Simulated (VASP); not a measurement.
VASP runs on LiI (space group Fm-3m) share one base input (HSE06 screened hybrid, plane waves, VASP's PBE PAW potentials (set 64)) and change the settings named in each case.

**KPOINTS**
```
Automatic mesh
0
Gamma
5 5 5
0.5 0.5 0.5
```

**INCAR**
```
AEXX = 0.25
ALGO = Normal
EDIFF = 1E-6
ENCUT = 400
GGA = PE
HFSCREEN = 0.2
ISIF = 2
ISMEAR = 0
ISYM = 3
LASPH = .TRUE.
LCHARG = .FALSE.
LHFCALC = .TRUE.
LMAXMIX = 4
LREAL = .FALSE.
LWAVE = .FALSE.
NELM = 100
PREC = Accurate
PRECFOCK = Fast
SIGMA = 0.01
SYSTEM = LiI
```

**POSCAR**
```
LiI
1
    0.0000000000     2.9996930000     2.9996930000
    2.9996930000     0.0000000000     2.9996930000
    2.9996930000     2.9996930000     0.0000000000
Li I
1 1
Direct
  0.0000000000   0.0000000000   0.0000000000
  0.5000000000   0.5000000000   0.5000000000
```

POTCAR, in this order: Li_sv I (PBE.64 set). Program: vasp_std.

| change | E(σ→0) (eV/atom) | pressure (GPa) |
|---|---|---|
| base run | -3.3700 | -0.70 |
| AEXX removed, HFSCREEN removed, ISYM removed, LHFCALC removed, PRECFOCK removed | -2.9390 | -0.39 |
| HFRCUT = -1, HFSCREEN removed | -3.6160 | -0.74 |
| KPOINTS 1×1×1 Γ-centred mesh shifted by (0.5, 0.5, 0.5) | -2.9059 | 6.76 |
| KPOINTS 2×2×2 Γ-centred mesh shifted by (0.5, 0.5, 0.5) | -3.3689 | -0.67 |
| KPOINTS 3×3×3 Γ-centred mesh shifted by (0.5, 0.5, 0.5) | -3.3698 | -0.69 |
| KPOINTS 4×4×4 Γ-centred mesh shifted by (0.5, 0.5, 0.5) | -3.3699 | -0.70 |
| ENCUT = 280 | -3.8155 | -2.10 |
| ENCUT = 320 | -3.5450 | -1.78 |
| KPOINTS 2×2×2 Γ-centred mesh shifted by (0.5, 0.5, 0.5) | -3.3689 | -0.67 |
| EDIFF = 1E-04 | -3.3699 | -0.76 |
 Energies of different potentials or functionals have different zeros.  Unless said otherwise, spin-orbit coupling is left out, though it shifts the bands of the heavy elements here.

Left out are runs that ran out of time, are held back, or changed the cell or the kind of run, fixed moments of cells without a moment, rows past the twelfth, gaps on odd meshes, pressures of charged cells and columns that move by less than the noise.

The structure comes from a computed database's LiI entry; how it stands against other phases isn't given here. The cell was not relaxed at this level, its lattice was scaled by up to 2.5 %.

The cutoff isn't shown to be converged at 400 eV: between 320 and 400 eV the pressure still moves from -1.78 to -0.70 GPa, so the pressures, signs included, carry an error from the finite basis. The lower energies at smaller cutoffs are likewise a basis artefact, not a better result.
